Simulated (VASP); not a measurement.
# SrHfBr6 (P1) in VASP: single point with PBEsol

Aim: the single point of SrHfBr6 with PBEsol.

Program: VASP 6.6.1. These are calculated values, not measurements. Logs are shortened: lines on timing, memory, paths and dates and some standing lists are left out, and cuts for length are marked.

## Step 1: The cell of the first run

The typed cell holds 8 atoms: a = 7.188 Å, b = 6.598 Å, c = 7.322 Å, α = 89.12°, β = 119.26°, γ = 91.77°.

## Step 2: Single point, PBEsol

INCAR

```
SYSTEM = SrHfBr6
PREC = Accurate ; ENCUT = 520
EDIFF = 1E-7 ; ISMEAR = -1
SIGMA = 0.05 ; LREAL = .False.
LASPH = .True. ; NELM = 60
ALGO = Normal ; ISIF = 2
LWAVE = .False. ; LCHARG = .False.
GGA = PS ; NBANDS = 41
```

KPOINTS

```
regular mesh
0
Gamma
  4 4 2
  0 0 0
```

POSCAR

```
SrHfBr6
1.0
    7.0815447819     -0.1044289920     -1.2274163968
   -0.1091779277      6.5969504872      0.0017654894
   -2.4347378266      0.0708421718      6.9046676659
Sr Hf Br
1 1 6
Direct
    0.0430900719      0.2512986703      0.0767562310
   -0.2865924222      0.2542830277      0.4182765603
    0.7245548994      0.4893320533      0.1337281732
    0.4216477570      0.4826711084      0.4127830211
    0.4210639669      0.0184860529      0.1325785287
    0.7053782618      0.0198461739      0.7044014722
    0.0017651502      0.0254314828      0.4170561875
    0.0044790581      0.4889346756      0.7054343247
```

Potentials or basis: VASP PAW PBE potentials, release 64 (Sr_sv, Hf_pv, Br).

The run is started by

```sh
$ cat potpaw_PBE.64/Sr_sv/POTCAR potpaw_PBE.64/Hf_pv/POTCAR potpaw_PBE.64/Br/POTCAR > POTCAR
$ mpirun -np 1 vasp_std > vasp.out
```

OUTCAR:

```text
SYSTEM = SrHfBr6
   PREC = Accurate
   ENCUT = 520
   EDIFF = 1E-7
   ISMEAR = -1
   LREAL = .False.
   LASPH = .True.
   NELM = 60
   ISIF = 2
   GGA = PS

 ion  position               nearest neighbor table
   1  0.043  0.251  0.077-   3 3.01   5 3.01   8 3.01   6 3.01   7 3.02   4 3.02   2 4.20   2 4.21
                             2 4.21
   2  0.713  0.254  0.418-   4 2.60   7 2.61   8 2.61   6 2.61   3 2.61   5 2.61   1 4.20   1 4.21
                             1 4.21
   3  0.725  0.489  0.134-   2 2.61   1 3.01
   4  0.422  0.483  0.413-   2 2.60   1 3.02
   5  0.421  0.018  0.133-   2 2.61   1 3.01
   6  0.705  0.020  0.704-   2 2.61   1 3.01
   7  0.002  0.025  0.417-   2 2.61   1 3.02
   8  0.004  0.489  0.705-   2 2.61   1 3.01

  LATTYP: Found a triclinic cell.
 ALAT       =     7.1878879320
 B/A-ratio  =     1.7416564877
 C/A-ratio  =     1.3828185909
 COS(alpha) =     0.0021530784
 COS(beta)  =     0.3835987216
 COS(gamma) =     0.8600392678

  Lattice vectors:

 A1 = (  -7.0815447819,   0.1044289920,   1.2274163968)
 A2 = (  -9.5162826085,   0.1752711638,   8.1320840627)
 A3 = (  -4.7559848830,   6.6305373074,  -5.6754857797)

Analysis of symmetry for initial positions (statically):
=====================================================================
 Subroutine PRICEL returns:
 Original cell was already a primitive cell.

 Routine SETGRP: Setting up the symmetry group for a
 triclinic supercell.

 Subroutine GETGRP returns: Found  1 space group operations
 (whereof  1 operations were pure point group operations)
 out of a pool of  2 trial point group operations.

The static configuration has the point symmetry C_1 .

Analysis of symmetry for dynamics (positions and initial velocities):
=====================================================================
 Subroutine PRICEL returns:
 Original cell was already a primitive cell.

 Routine SETGRP: Setting up the symmetry group for a
 triclinic supercell.

 Subroutine GETGRP returns: Found  1 space group operations
 (whereof  1 operations were pure point group operations)
 out of a pool of  2 trial point group operations.

The dynamic configuration has the point symmetry C_1 .

 Subroutine INISYM returns: Found  1 space group operations
 (whereof  1 operations are pure point group operations),
 and found     1 'primitive' translations

----------------------------------------------------------------------------------------

                                     Primitive cell

  volume of cell :     302.7784

  direct lattice vectors                    reciprocal lattice vectors
     7.081544782 -0.104428992 -1.227416397     0.150438840  0.002475536  0.053022648
    -0.109177928  6.596950487  0.001765489     0.002094253  0.151620069 -0.000817148
    -2.434737827  0.070842172  6.904667666     0.026742403  0.000401298  0.154255405

  length of vectors
     7.187887932  6.597854096  7.321707620     0.159528600  0.151636734  0.156556850

  position of ions in fractional coordinates (direct lattice)
     0.043090072  0.251298670  0.076756231
     0.713407578  0.254283028  0.418276560
     0.724554899  0.489332053  0.133728173
     0.421647757  0.482671108  0.412783021
     0.421063967  0.018486053  0.132578529
     0.705378262  0.019846174  0.704401472
     0.001765150  0.025431483  0.417056188
     0.004479058  0.488934676  0.705434325

  ion indices of the primitive-cell ions
   primitive index   ion index
                 1           1
                 2           2
                 3           3
                 4           4
                 5           5
                 6           6
                 7           7
                 8           8

----------------------------------------------------------------------------------------

 KPOINTS: regular mesh

Automatic generation of k-mesh.
 Grid dimensions read from file:
 generate k-points for:    4    4    2

 Generating k-lattice:

  Cartesian coordinates                     Fractional coordinates (reciprocal lattice)
     0.037609710  0.000618884  0.013255662     0.250000000 -0.000000000  0.000000000
     0.000523563  0.037905017 -0.000204287    -0.000000000  0.250000000  0.000000000
     0.013371201  0.000200649  0.077127703    -0.000000000  0.000000000  0.500000000

  Length of vectors
     0.039882150  0.037909183  0.078278425

  Shift w.r.t. Gamma in fractional coordinates (k-lattice)
     0.000000000  0.000000000  0.000000000

 Subroutine IBZKPT returns following result:
 ===========================================

 Found     20 irreducible k-points:

 Following reciprocal coordinates:
            Coordinates               Weight
  0.000000  0.000000  0.000000      1.000000
  0.250000 -0.000000  0.000000      2.000000
  0.500000 -0.000000  0.000000      1.000000
 -0.000000  0.250000 -0.000000      2.000000
  0.250000  0.250000  0.000000      2.000000
  0.500000  0.250000  0.000000      2.000000
[... 12 lines left out ...]
  0.250000  0.500000  0.500000      2.000000
  0.500000  0.500000  0.500000      1.000000
   k-points           NKPTS =     20   k-points in BZ     NKDIM =     20   number of bands    NBANDS=     41
   number of dos      NEDOS =    301   number of ions     NIONS =      8
   total plane-waves  NPLWV = 145800
   dimension x,y,z NGX =    54 NGY =   50 NGZ =   54
   dimension x,y,z NGXF=   108 NGYF=  100 NGZF=  108
   ions per type =               1   1   6
   NGX,Y,Z   is equivalent  to a cutoff of  12.49, 12.60, 12.26 a.u.
   NGXF,Y,Z  is equivalent  to a cutoff of  24.98, 25.20, 24.52 a.u.
 SYSTEM =  SrHfBr6
   PREC   = accura    normal or accurate (medium, high low for compatibility)
   ISTART =      0    job   : 0-new  1-cont  2-samecut
   ICHARG =      2    charge: 1-file 2-atom 10-const
   ISPIN  =      1    spin polarized calculation?
   LNONCOLLINEAR =      F non collinear calculations
   LSORBIT =      F    spin-orbit coupling
   LASPH  =      T    aspherical Exc in radial PAW
   ENCUT  =  520.0 eV  38.22 Ry    6.18 a.u.  13.36 12.27 13.61*2*pi/ulx,y,z
   NELM   =     60;   NELMIN=  2; NELMDL= -5     # of ELM steps
   EDIFF  = 0.1E-06   stopping-criterion for ELM
   LREAL  =      F    real-space projection
   EDIFFG = 0.1E-05   stopping-criterion for IOM
   NSW    =      0    number of steps for IOM
   IBRION =     -1    ionic relax: 0-MD 1-quasi-New 2-CG
   NFREE  =      0    steps in history (QN), initial steepest desc. (CG)
   ISIF   =      2    stress and relaxation
   ISYM   =      2    0-nonsym 1-usesym 2-fastsym
   POTIM  = 0.5000    time-step for ionic-motion
   TEBEG  =    0.0;   TEEND  =   0.0 temperature during run
   PSTRESS=    0.0 pullay stress
   NELECT =      62.0000    total number of electrons
   NUPDOWN=      -1.0000    fix difference up-down
   EMIN   =  10.00;   EMAX   =-10.00  energy-range for DOS
   EFERMI =   0.00;   METHOD = LEGACY
   ISMEAR =    -1;   SIGMA  =   0.05  broadening in eV -4-tet -1-fermi 0-gaus
   EFERMI_NEDOS =   21; number of points for ismear=-14 and -15
   IALGO  =     38    algorithm
   IMIX   =      4    mixing-type and parameters
     AMIX     =   0.40;   BMIX     =  1.00
     AMIX_MAG =   1.60;   BMIX_MAG =  1.00
  volume/ion in A,a.u.               =      37.85       255.41
  Fermi-wavevector in a.u.,A,eV,Ry     =   0.964933  1.823459 12.668323  0.931096
  Thomas-Fermi vector in A             =   2.094607
   LORBIT       =      0    0 simple, 1 ext, 2 COOP (PROOUT), +10 PAW based schemes
   GGA     = PS    functional components
   LHFCALC =     F    Hartree Fock is set to
   AEXX    =    0.0000 exact exchange contribution
   IVDW    =     0    specifies the selected vdW correction
   LEPSILON=     F    determine dielectric tensor
   LRPA    =     F    only Hartree local field effects (RPA)
 non-spin polarized calculation
  energy-cutoff  :      520.00
  volume of cell :      302.78
 maximum number of plane-waves:      8177
 NGX is ok and might be reduce to    54
   NGX = 27   NGY = 25   NGZ = 27

 number of electron      62.0000002 magnetization

 Free energy of the ion-electron system (eV)
  ---------------------------------------------------
  ext. energy  EPLUGINS =         0.00000000
  ---------------------------------------------------
  free energy    TOTEN  =       -36.73911720 eV

  energy without entropy =      -36.73911720  energy(sigma->0) =      -36.73911720

 E-fermi :  -0.1767     XC(G=0):  -7.5171

 val. band max:       -1.4136141897   @ k =   0.2500  -0.0000   0.0000
 cond. band min:       1.9810546357   @ k =   0.5000   0.5000   0.5000
 fundamental gap:      3.3946688254
 Fermi energy:        -0.1767008260

 k-point     1 :       0.0000    0.0000    0.0000
  band No.  band energies     occupation
      1     -34.5617      2.00000
      2     -31.6363      2.00000
      3     -31.6335      2.00000
      4     -31.6293      2.00000
      5     -16.7341      2.00000
      6     -16.7338      2.00000
[... 33 lines left out ...]
     40       5.1128      0.00000
     41       5.6617      0.00000

 k-point     2 :       0.2500   -0.0000    0.0000
  band No.  band energies     occupation
      1     -34.5618      2.00000
      2     -31.6363      2.00000
      3     -31.6335      2.00000
      4     -31.6293      2.00000
      5     -16.7426      2.00000
      6     -16.7343      2.00000
[... 33 lines left out ...]
     40       5.0709      0.00000
     41       5.8857      0.00000

 k-point     3 :       0.5000   -0.0000    0.0000
  band No.  band energies     occupation
      1     -34.5618      2.00000
      2     -31.6363      2.00000
      3     -31.6335      2.00000
      4     -31.6293      2.00000
      5     -16.7509      2.00000
      6     -16.7345      2.00000
[... 33 lines left out ...]
     40       5.4330      0.00000
     41       5.9700      0.00000

 k-point     4 :      -0.0000    0.2500   -0.0000
  band No.  band energies     occupation
      1     -34.5617      2.00000
      2     -31.6363      2.00000
      3     -31.6335      2.00000
      4     -31.6293      2.00000
      5     -16.7342      2.00000
      6     -16.7335      2.00000
[... 649 lines left out ...]
     40       5.6844      0.00000
     41       5.8252      0.00000

 k-point    19 :       0.2500    0.5000    0.5000
  band No.  band energies     occupation
      1     -34.5618      2.00000
      2     -31.6363      2.00000
      3     -31.6335      2.00000
      4     -31.6293      2.00000
      5     -16.7482      2.00000
      6     -16.7346      2.00000
[... 33 lines left out ...]
     40       5.5852      0.00000
     41       5.9034      0.00000

 k-point    20 :       0.5000    0.5000    0.5000
  band No.  band energies     occupation
      1     -34.5618      2.00000
      2     -31.6363      2.00000
      3     -31.6335      2.00000
      4     -31.6293      2.00000
      5     -16.7485      2.00000
      6     -16.7339      2.00000
[... 33 lines left out ...]
     40       5.6283      0.00000
     41       5.7372      0.00000

------------------------ aborting loop because EDIFF is reached ----------------------------------------

  FORCE on cell =-STRESS in cart. coord.  units (eV):
  Direction    XX          YY          ZZ          XY          YZ          ZX
  --------------------------------------------------------------------------------------
  -------------------------------------------------------------------------------------
  Total       -0.0978883     -0.1915052     -0.1995941      0.0190162     -0.0032609     -0.0407123
  in kB       -0.5179843     -1.0133660     -1.0561689      0.1006260     -0.0172555     -0.2154326
  external PRESSURE =      -0.8625064 kB  Pullay stress =       0.0000000 kB

 VOLUME and BASIS-vectors are now :
 -----------------------------------------------------------------------------
  energy-cutoff  :      520.00
  volume of cell :      302.78
      direct lattice vectors                 reciprocal lattice vectors
     7.081544782 -0.104428992 -1.227416397     0.150438840  0.002475536  0.053022648
    -0.109177928  6.596950487  0.001765489     0.002094253  0.151620069 -0.000817148
    -2.434737827  0.070842172  6.904667666     0.026742403  0.000401298  0.154255405

 POSITION                                       TOTAL-FORCE (eV/Angst)
 -----------------------------------------------------------------------------------
      0.09083      1.65874      0.47753         0.002324     -0.001247      0.005005
      4.00587      1.63262      2.01286        -0.000876      0.001733     -0.001525
      4.75195      3.16191      0.03488        -0.031141     -0.019574      0.037983
      1.92820      3.16937      2.33344         0.050353     -0.023485      0.001596
      2.65697      0.08737      0.39862         0.035020      0.022423      0.024470
      3.27797      0.10716      3.99790         0.005986      0.018793     -0.045989
     -1.00570      0.19713      2.87751        -0.044309      0.022343      0.019394
     -1.73921      3.27498      4.86616        -0.017357     -0.020986     -0.040934
 -----------------------------------------------------------------------------------
    total drift:                                0.000021     -0.000113      0.000421

  FREE ENERGIE OF THE ION-ELECTRON SYSTEM (eV)
  ---------------------------------------------------
  free  energy   TOTEN  =       -36.7391172043 eV

  energy  without entropy=      -36.7391172042  energy(sigma->0) =      -36.73911720
```

It took 3 min on 1 thread of Intel Xeon 6975P-C (Granite Rapids), shared host; peak memory 0.5 GiB.

What came out:

```
Free energy            : -36.7391 eV
Pressure               : -0.1 GPa
Largest force          : 0.056 eV/Å
Band gap on the k mesh : 3.39 eV (least direct gap 3.45 eV)
```

Forces on the atoms (eV/Å):
```
Sr   0.002 -0.001  0.005
Hf  -0.001  0.002 -0.002
Br  -0.031 -0.020  0.038
Br   0.050 -0.023  0.002
Br   0.035  0.022  0.024
Br   0.006  0.019 -0.046
Br  -0.044  0.022  0.019
Br  -0.017 -0.021 -0.041
```

Caveat: the k points lie up to 0.43 Å⁻¹ apart; the PAW data sets were made with another functional, which shifts forces and pressure a little; spin-orbit coupling is left out, which moves the levels of the heavy elements. A k mesh can miss the band edges.
